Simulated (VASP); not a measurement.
## Gd2O3 (space group P-3m1): computed properties

All values below come from r2SCAN meta-GGA, VASP's PBE PAW potentials (set 64) (plane waves; VASP 6.6.1).

```
Item                                                                                                               Result
---------------------------------------------  --------------------------------------------------------------------------
space group                                                                                                   P-3m1 (164)
cell                                           a = 3.711 Å, b = 3.711 Å, c = 5.865 Å, α = 90.00°, β = 90.00°, γ = 120.00°
volume per atom                                                                                             13.99 Å³/atom
band gap (over mesh and band path)                                                                                4.56 eV
smallest direct gap (over mesh and band path)                                                                     5.09 eV
band-edge character                                                                                      indirect, Γ to K
density                                                                                                        8.61 g/cm³
mean ε∞ (independent particles)                                                                                      4.30
```

```cif
data_Gd2O3
_chemical_formula_sum 'Gd2 O3'
_space_group_name_H-M_alt 'P 1'
_space_group_IT_number 1
_cell_length_a 3.71095
_cell_length_b 3.71095
_cell_length_c 5.86495
_cell_angle_alpha 90.000
_cell_angle_beta 90.000
_cell_angle_gamma 120.000
loop_
_space_group_symop_operation_xyz
  'x, y, z'
loop_
_atom_site_label
_atom_site_type_symbol
_atom_site_fract_x
_atom_site_fract_y
_atom_site_fract_z
_atom_site_occupancy
Gd1 Gd 0.66667 0.33333 0.75112 1
Gd2 Gd 0.33333 0.66667 0.24888 1
O1 O 0.00000 0.00000 0.00000 1
O2 O 0.66667 0.33333 0.35409 1
O3 O 0.33333 0.66667 0.64591 1
```

The 4f electrons are frozen in the core of the lanthanide potential, so 4f levels, which can set the real gap, and their magnetism are missing.

The structure comes from a computed database's Gd2O3 entry (P-3m1); how it stands against other phases isn't given here. It was relaxed first. Symmetry was kept, so distortions that lower it aren't found.
